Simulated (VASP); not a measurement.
A cell of TmTe (space group Fm-3m) near equilibrium:

```yaml
crystal:
  lattice:
    - [0.00000, 2.99633, 2.99633]
    - [2.99633, 0.00000, 2.99633]
    - [2.99633, 2.99633, 0.00000]
  atoms:
    - { symbol: Tm, position: [0.50000, 0.50000, 0.50000] }
    - { symbol: Te, position: [0.00000, 0.00000, 0.00000] }
```

The numbers are results of PBEsol GGA, VASP's PBE PAW potentials (set 64) (plane waves; VASP 6.6.1), not measurements.

The 4f electrons are frozen in the core of the lanthanide potential, so 4f levels, which can set the real gap, and their magnetism are missing. The potential also holds Tm trivalent, while real TmTe at ambient pressure is a divalent semiconductor with a larger cell: the cell and stresses here are those of a trivalent model metal.

```csv
run,ΔE (meV/atom),σxx,σyy,σzz,"largest shear component, with its sign (GPa)"
as it is,0.0,-0.01,-0.01,-0.01,0.00
after one change,7.1,4.42,0.26,0.26,0.00
```
Stress is in GPa, positive when the cell is compressed.

Task: Name the change that produced these shifts.
A. uniaxial strain of -2.0 % along x
B. biaxial strain of +0.5 % in the xy plane
C. uniaxial strain of -1.0 % along x
D. uniaxial strain of +1.5 % along z

Result: A, uniaxial strain of -2.0 % along x

The structure comes from a computed database's TmTe entry (Fm-3m); how it stands against other phases isn't given here. The electron count is odd and the run is not spin-polarised, which forces a metal.
